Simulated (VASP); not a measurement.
# TeRu (F-43m) in VASP: notebook, part 2 of 2

VASP 6.6.1. Earlier steps stand in the parts before.

**3. Single point, PBEsol+U, collinear spin, antiferromagnetic start**

INCAR reads:

```
SYSTEM = TeRu
PREC = Accurate ; ENCUT = 520
EDIFF = 1E-6 ; ISMEAR = 0
SIGMA = 0.05 ; LREAL = .False.
LASPH = .True. ; NELM = 100
ALGO = Normal ; ISIF = 2
LWAVE = .False. ; LCHARG = .False.
ISPIN = 2 ; MAGMOM = 1 -1 0 0
LORBIT = 11 ; LMAXMIX = 4
LDAU = .True. ; LDAUTYPE = 2
LDAUL = 2 -1 ; LDAUU = 2 0
LDAUJ = 0 0 ; LDAUPRINT = 1
GGA = PS
```

KPOINTS reads:

```
Automatic mesh
0
Gamma
  5 5 5
  0 0 0
```

POSCAR reads:

```
TeRu
1.0
    0.0000000000      3.1139297200      3.1139297200
    3.1139297200      0.0000000000      3.1139297200
    6.2278594400      6.2278594400      0.0000000000
Ru Te
2 2
Direct
    0.0000000000      0.0000000000      0.0000000000
    0.0000000000      0.0000000000      0.5000000000
    0.2500000000      0.2500000000      0.1250000000
    0.2500000000      0.2500000000      0.6250000000
```

Potentials or basis: VASP PAW PBE potentials, release 64 (Ru_pv, Te).

Launch:

```console
> cat potpaw_PBE.64/Ru_pv/POTCAR potpaw_PBE.64/Te/POTCAR > POTCAR
> mpirun -np 1 vasp_std > vasp.out
```

OUTCAR:

```text
SYSTEM = TeRu
   PREC = Accurate
   ENCUT = 520
   EDIFF = 1E-6
   ISMEAR = 0
   LREAL = .False.
   LASPH = .True.
   NELM = 100
   ISIF = 2
   ISPIN = 2
   LORBIT = 11
   GGA = PS

 ion  position               nearest neighbor table
   1  0.000  0.000  0.000-   3 2.70   4 2.70   3 2.70   3 2.70
   2  0.000  0.000  0.500-   3 2.70   4 2.70   4 2.70   4 2.70
   3  0.250  0.250  0.125-   1 2.70   1 2.70   1 2.70   2 2.70
   4  0.250  0.250  0.625-   2 2.70   2 2.70   1 2.70   2 2.70

  LATTYP: Found a trigonal (rhomboedric) cell.
 ALAT       =     7.6275389089
 COS(alpha) =     0.8333333333

  Lattice vectors:

 A1 = (   6.2278594400,   3.1139297200,  -3.1139297200)
 A2 = (   3.1139297200,   3.1139297200,  -6.2278594400)
 A3 = (   3.1139297200,   6.2278594400,  -3.1139297200)

Analysis of symmetry for initial positions (statically):
=====================================================================
 Subroutine PRICEL returns following result:

  LATTYP: Found a face centered cubic cell.
 ALAT       =     6.2278594400
[... 12 lines left out ...]
 Subroutine GETGRP returns: Found  6 space group operations
 (whereof  6 operations were pure point group operations)
 out of a pool of 12 trial point group operations.

The static configuration has the point symmetry C_3v.

Analysis of symmetry for dynamics (positions and initial velocities):
=====================================================================
 Subroutine PRICEL returns following result:

  LATTYP: Found a face centered cubic cell.
 ALAT       =     6.2278594400
[... 12 lines left out ...]
 Subroutine GETGRP returns: Found  6 space group operations
 (whereof  6 operations were pure point group operations)
 out of a pool of 12 trial point group operations.

The dynamic configuration has the point symmetry C_3v.

Analysis of structural, dynamic, and magnetic symmetry:
=====================================================================
 Subroutine PRICEL returns following result:

  LATTYP: Found a face centered cubic cell.
 ALAT       =     6.2278594400
[... 12 lines left out ...]
 Subroutine GETGRP returns: Found  6 space group operations
 (whereof  6 operations were pure point group operations)
 out of a pool of 12 trial point group operations.

The overall configuration has the point symmetry C_3v.

 Subroutine INISYM returns: Found  6 space group operations
 (whereof  6 operations are pure point group operations),
 and found     2 'primitive' translations

----------------------------------------------------------------------------------------

                                     Primitive cell

  volume of cell :      60.3888

  direct lattice vectors                    reciprocal lattice vectors
     0.000000000  3.113929720  3.113929720    -0.160568813  0.160568813  0.160568813
     3.113929720  0.000000000  3.113929720     0.160568813 -0.160568813  0.160568813
[... 179 lines left out ...]

spin component  2

  0.6835 -0.0100 -0.0065 -0.0100 -0.0000
 -0.0100  0.6835 -0.0033  0.0100  0.0056
 -0.0065 -0.0033  0.7780 -0.0033 -0.0000
 -0.0100  0.0100 -0.0033  0.6835 -0.0056
 -0.0000  0.0056 -0.0000 -0.0056  0.7780

 occupancies and eigenvectors

  o =  0.3500  v =  0.0000 -0.7045  0.0000  0.7045 -0.0853  0.0000  0.0000  0.0000  0.0000  0.0000      0.0000  0.0000  0.0000  0.0000  0.0000  0.0000  0.0000  0.0000  0.0000  0.0000
  o =  0.3500  v = -0.8135 -0.4068  0.0853 -0.4068  0.0000  0.0000  0.0000  0.0000  0.0000  0.0000      0.0000  0.0000  0.0000  0.0000  0.0000  0.0000  0.0000  0.0000  0.0000  0.0000
  o =  0.3938  v =  0.5774 -0.5774  0.0000 -0.5774  0.0000  0.0000  0.0000  0.0000  0.0000  0.0000      0.0000  0.0000  0.0000  0.0000  0.0000  0.0000  0.0000  0.0000  0.0000  0.0000
  o =  0.6729  v =  0.0000  0.0000  0.0000  0.0000  0.0000  0.7853  0.2065  0.0731  0.5787  0.0200      0.0000  0.0000  0.0000  0.0000  0.0000  0.0000  0.0000  0.0000  0.0000  0.0000
  o =  0.6729  v =  0.0000  0.0000  0.0000  0.0000  0.0000 -0.2149 -0.7875 -0.0200  0.5726  0.0731      0.0000  0.0000  0.0000  0.0000  0.0000  0.0000  0.0000  0.0000  0.0000  0.0000
  o =  0.7035  v =  0.0000  0.0000  0.0000  0.0000  0.0000 -0.5774  0.5774  0.0000  0.5774 -0.0000      0.0000  0.0000  0.0000  0.0000  0.0000  0.0000  0.0000  0.0000  0.0000  0.0000
  o =  0.7228  v = -0.0696 -0.0348 -0.9964 -0.0348  0.0000  0.0000  0.0000  0.0000  0.0000  0.0000      0.0000  0.0000  0.0000  0.0000  0.0000  0.0000  0.0000  0.0000  0.0000  0.0000
  o =  0.7228  v =  0.0000 -0.0603  0.0000  0.0603  0.9964  0.0000  0.0000  0.0000  0.0000  0.0000      0.0000  0.0000  0.0000  0.0000  0.0000  0.0000  0.0000  0.0000  0.0000  0.0000
  o =  0.7786  v =  0.0000  0.0000  0.0000  0.0000  0.0000  0.0619  0.0309 -0.9971  0.0309 -0.0000      0.0000  0.0000  0.0000  0.0000  0.0000  0.0000  0.0000  0.0000  0.0000  0.0000
  o =  0.7786  v =  0.0000  0.0000  0.0000  0.0000  0.0000  0.0000  0.0536 -0.0000 -0.0536  0.9971      0.0000  0.0000  0.0000  0.0000  0.0000  0.0000  0.0000  0.0000  0.0000  0.0000

 number of electron      40.0000003 magnetization       0.0000000

 Free energy of the ion-electron system (eV)
  ---------------------------------------------------
  ext. energy  EPLUGINS =         0.00000000
  ---------------------------------------------------
  free energy    TOTEN  =       -20.01154592 eV

  energy without entropy =      -20.00907393  energy(sigma->0) =      -20.01030992

 E-fermi :   4.9318     XC(G=0):  -9.4763

 val. band max:        4.9060372705   @ k =  -0.2000  -0.2000   0.2000
 cond. band min:       4.9685468554   @ k =   0.4000   0.4000   0.0000
 fundamental gap:      0.0625095849
 Fermi energy:         4.9318204225

 spin component 1

 k-point     1 :       0.0000    0.0000    0.0000
  band No.  band energies     occupation
      1     -37.3741      1.00000
      2     -37.3487      1.00000
      3     -37.3487      1.00000
      4     -36.5760      1.00000
      5     -36.5759      1.00000
      6     -36.5258      1.00000
[... 502 lines left out ...]
     23       6.0178      0.00000
     24       6.1241      0.00000
 Fermi energy:         4.9318204225

 spin component 2

 k-point     1 :       0.0000    0.0000    0.0000
  band No.  band energies     occupation
      1     -37.3741      1.00000
      2     -37.3487      1.00000
      3     -37.3487      1.00000
      4     -36.5760      1.00000
      5     -36.5759      1.00000
      6     -36.5258      1.00000
[... 502 lines left out ...]
     23       6.0178      0.00000
     24       6.1241      0.00000

------------------------ aborting loop because EDIFF is reached ----------------------------------------

  FORCE on cell =-STRESS in cart. coord.  units (eV):
  Direction    XX          YY          ZZ          XY          YZ          ZX
  --------------------------------------------------------------------------------------
  -------------------------------------------------------------------------------------
  Total       -8.6720093     -8.6720093     -8.6720093     -0.0190338      0.0190338      0.0190338
  in kB     -115.0386851   -115.0386851   -115.0386851     -0.2524937      0.2524937      0.2524937
  external PRESSURE =    -115.0386851 kB  Pullay stress =       0.0000000 kB

 VOLUME and BASIS-vectors are now :
 -----------------------------------------------------------------------------
  energy-cutoff  :      520.00
  volume of cell :      120.78
      direct lattice vectors                 reciprocal lattice vectors
     0.000000000  3.113929720  3.113929720    -0.160568813  0.160568813  0.160568813
     3.113929720  0.000000000  3.113929720     0.160568813 -0.160568813  0.160568813
     6.227859440  6.227859440  0.000000000     0.080284407  0.080284407 -0.080284407

 POSITION                                       TOTAL-FORCE (eV/Angst)
 -----------------------------------------------------------------------------------
      0.00000      0.00000      0.00000        -0.064903     -0.064903      0.064903
      3.11393      3.11393      0.00000        -0.064903     -0.064903      0.064903
      1.55696      1.55696      1.55696         0.064903      0.064903     -0.064903
      4.67089      4.67089      1.55696         0.064903      0.064903     -0.064903
 -----------------------------------------------------------------------------------
    total drift:                               -0.000181     -0.000181      0.000182

  FREE ENERGIE OF THE ION-ELECTRON SYSTEM (eV)
  ---------------------------------------------------
  free  energy   TOTEN  =       -20.0115459195 eV

  energy  without entropy=      -20.0090739261  energy(sigma->0) =      -20.01030992

 total charge

# of ion       s       p       d       tot
------------------------------------------
    1        0.275   6.109   6.099  12.482
    2        0.275   6.109   6.099  12.482
    3        1.347   1.900   0.080   3.328
    4        1.347   1.900   0.080   3.328
--------------------------------------------------
tot          3.245  16.018  12.356  31.619

 magnetization (x)

# of ion       s       p       d       tot
------------------------------------------
    1        0.006   0.012   1.063   1.080
    2       -0.006  -0.012  -1.063  -1.080
    3        0.003  -0.058   0.002  -0.052
    4       -0.003   0.058  -0.002   0.052
--------------------------------------------------
tot          0.000   0.000   0.000   0.000
```

Run time: 2.4 min. Hardware: 1 thread of Intel Xeon 6975P-C (Granite Rapids), shared host; peak memory 0.39 GiB.

Results:

* Free energy: -20.0115 eV
* Pressure: -11.5 GPa
* Band gap on the k mesh: none (metal or under the smearing width)
* Net moment: 0.00 μB per cell
* Site moments: Ru +1.08, -1.08; Te -0.05, +0.05 μB
* Valence electrons inside the program's atomic spheres: Ru 12.48; Te 3.33

Eigenvalues of the final occupation matrices:
```tsv
site	spin	trace	eigenvalues
site 1 d	1	3.61	0.67 0.67 0.70 0.78 0.78
site 1 d	2	2.54	0.35 0.35 0.39 0.72 0.72
site 2 d	1	2.54	0.35 0.35 0.39 0.72 0.72
site 2 d	2	3.61	0.67 0.67 0.70 0.78 0.78
```

Caveat: the PAW data sets were made with another functional, which shifts forces and pressure a little; the U is typed as a test and isn't derived for this compound. Spin-orbit coupling is left out, which matters for the levels of Te.
